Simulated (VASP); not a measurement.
# LaP in VASP 6.6.1, single-point calculation

INCAR

```
SIGMA = 0.02
ISMEAR = -1
NELM = 94
LCHARG = .FALSE.
ENCUT = 520
EDIFF = 1E-7
LWAVE = .FALSE.
ISIF = 2
IBRION = -1
LASPH = .TRUE.
LREAL = .FALSE.
GGA = PE
PREC = Accurate
NBANDS = 12
NSW = 0
```

KPOINTS

```
KPOINTS created by Atomic Simulation Environment
0
Gamma
8 8 8
0 0 0
```

POSCAR

```
La P
 1.0000000000000000
     0.0000000000000000    3.0526313228999999    3.0526313228999999
     3.0526313228999999    0.0000000000000000    3.0526313228999999
     3.0526313228999999    3.0526313228999999    0.0000000000000000
 La  P
   1   1
Cartesian
  0.0000000000000000  0.0000000000000000  0.0000000000000000
  3.0526313228999999  3.0526313228999999  3.0526313228999999
```

The recommended PBE PAW datasets give the neutral cell 16 valence electrons.

Command

```
mpirun -np 1 vasp_std
```

OSZICAR

```
N       E                     dE             d eps       ncg     rms          rms(c)
DAV:   1     0.140881891642E+03    0.14088E+03   -0.56828E+03   696   0.168E+03
DAV:   2    -0.117033506239E+01   -0.14205E+03   -0.13805E+03   992   0.236E+02
DAV:   3    -0.131631491529E+02   -0.11993E+02   -0.11852E+02   956   0.108E+02
DAV:   4    -0.137475954403E+02   -0.58445E+00   -0.58059E+00  1296   0.203E+01
DAV:   5    -0.137759343023E+02   -0.28339E-01   -0.28316E-01  1024   0.433E+00    0.408E+00
DAV:   6    -0.134244644182E+02    0.35147E+00   -0.15875E+00  1148   0.683E+00    0.282E+00
DAV:   7    -0.134298872133E+02   -0.54228E-02   -0.10174E-01  1176   0.259E+00    0.137E+00
DAV:   8    -0.134402846074E+02   -0.10397E-01   -0.34760E-02  1028   0.229E+00    0.273E-01
DAV:   9    -0.134407055423E+02   -0.42093E-03   -0.44906E-03  1280   0.101E+00    0.199E-01
DAV:  10    -0.134407016445E+02    0.38978E-05   -0.32934E-04  1120   0.234E-01    0.594E-02
DAV:  11    -0.134406925329E+02    0.91116E-05   -0.20939E-04  1240   0.135E-01    0.243E-02
DAV:  12    -0.134406899825E+02    0.25503E-05   -0.17384E-05  1128   0.269E-02    0.566E-03
DAV:  13    -0.134406900006E+02   -0.18095E-07   -0.32218E-06  1264   0.175E-02    0.149E-03
DAV:  14    -0.134406900715E+02   -0.70843E-07   -0.11067E-07   756   0.285E-03
   1 F= -.13440690E+02 E0= -.13440601E+02  d E =-.178193E-03
```

Standard output (part)

```
POSCAR found type information on POSCAR LaP
 POSCAR found :  2 types and       2 ions
 LDA part: xc-table for (Slater+PW92), standard interpolation
 POSCAR, INCAR and KPOINTS ok, starting setup
 WAVECAR not read
 entering main loop
```

From OUTCAR

```
k-points           NKPTS =     29   k-points in BZ     NKDIM =     29   number of bands    NBANDS=     12

   NELECT =      16.0000    total number of electrons

   dimension x,y,z NGX =    32 NGY =   32 NGZ =   32
   dimension x,y,z NGXF=    64 NGYF=   64 NGZF=   64

  energy-cutoff  :      520.00
  volume of cell :       56.89
      direct lattice vectors                 reciprocal lattice vectors
     0.000000000  3.052631323  3.052631323    -0.163793117  0.163793117  0.163793117
     3.052631323  0.000000000  3.052631323     0.163793117 -0.163793117  0.163793117
     3.052631323  3.052631323  0.000000000     0.163793117  0.163793117 -0.163793117

 k-points in reciprocal lattice and weights: KPOINTS created by Atomic Simulation Env
   0.00000000  0.00000000  0.00000000       0.002
   0.12500000  0.00000000  0.00000000       0.016
   0.25000000  0.00000000  0.00000000       0.016
   0.37500000  0.00000000  0.00000000       0.016
   0.50000000  0.00000000  0.00000000       0.008
   0.12500000  0.12500000  0.00000000       0.012
   0.25000000  0.12500000  0.00000000       0.047
   0.37500000  0.12500000  0.00000000       0.047
   ...

 E-fermi :   6.1589

 k-point     1 :       0.0000    0.0000    0.0000
  band No.  band energies     occupation
      1     -25.8067      2.00000
      2      -9.3281      2.00000
      3      -9.3281      2.00000
      4      -9.3281      2.00000
      5      -2.9707      2.00000
      6       6.1993      0.23416
      7       6.1993      0.23416
      8       6.1993      0.23416
      9       7.9119      0.00000
     10       7.9119      0.00000
     11       7.9119      0.00000
     12       8.6527      0.00000

 k-point     2 :       0.1250    0.0000    0.0000
  band No.  band energies     occupation
      1     -25.8009      2.00000
      2      -9.4228      2.00000
      3      -9.3347      2.00000
      4      -9.3347      2.00000
      5      -2.7856      2.00000
      6       5.5437      2.00000
      7       5.7981      2.00000
      8       5.7981      2.00000
      9       7.9010      0.00000
     10       8.1028      0.00000
     11       8.1028      0.00000
     12       8.8353      0.00000

 k-point     3 :       0.2500    0.0000    0.0000
  band No.  band energies     occupation
      1     -25.7870      2.00000
      2      -9.6371      2.00000
      3      -9.3505      2.00000
      4      -9.3505      2.00000
      5      -2.3310      2.00000
      6       4.4173      2.00000
      7       5.1486      2.00000
      8       5.1486      2.00000
      9       8.0134      0.00000
     10       8.4864      0.00000
     11       8.4864      0.00000
     12       8.9865      0.00000

 k-point     4 :       0.3750    0.0000    0.0000
  band No.  band energies     occupation
      1     -25.7730      2.00000
      2      -9.8345      2.00000
      3      -9.3663      2.00000
      4      -9.3663      2.00000
      5      -1.8483      2.00000
      6       3.5148      2.00000
      7       4.6856      2.00000
      8       4.6856      2.00000
      9       8.3262      0.00000
     10       8.7189      0.00000
     11       8.7189      0.00000
     12       9.0165      0.00000

 ...

  Total       -0.6673135     -0.6673135     -0.6673135      0.0000000     -0.0000000      0.0000000
  in kB      -18.7926240    -18.7926240    -18.7926240      0.0000000     -0.0000000      0.0000000
  external PRESSURE =     -18.7926240 kB  Pullay stress =       0.0000000 kB

 POSITION                                       TOTAL-FORCE (eV/Angst)
 -----------------------------------------------------------------------------------
      0.00000      0.00000      0.00000        -0.000000     -0.000000      0.000000
      3.05263      3.05263      3.05263         0.000000      0.000000     -0.000000
 -----------------------------------------------------------------------------------
    total drift:                                0.000000     -0.000000     -0.000000

  FREE ENERGIE OF THE ION-ELECTRON SYSTEM (eV)
  ---------------------------------------------------
  free  energy   TOTEN  =       -13.4406900715 eV

  energy  without entropy=      -13.4405118786  energy(sigma->0) =      -13.44060098
```

It converged. Results: gap between bands v and c on the k mesh -0.08 eV (bands overlap: a metal); least direct gap on the k mesh 0.16 eV; pressure -1.9 GPa. Band v is the last that the valence electrons fill when counted band by band, and c is the next.

On sound settings PBE gives a gap of -0.08 eV on its mesh and a pressure of -1.9 GPa for the intended cell.

The run took about 20 s on one core of a shared host (Intel Xeon Platinum 8488C) and held 0.18 GiB at most.
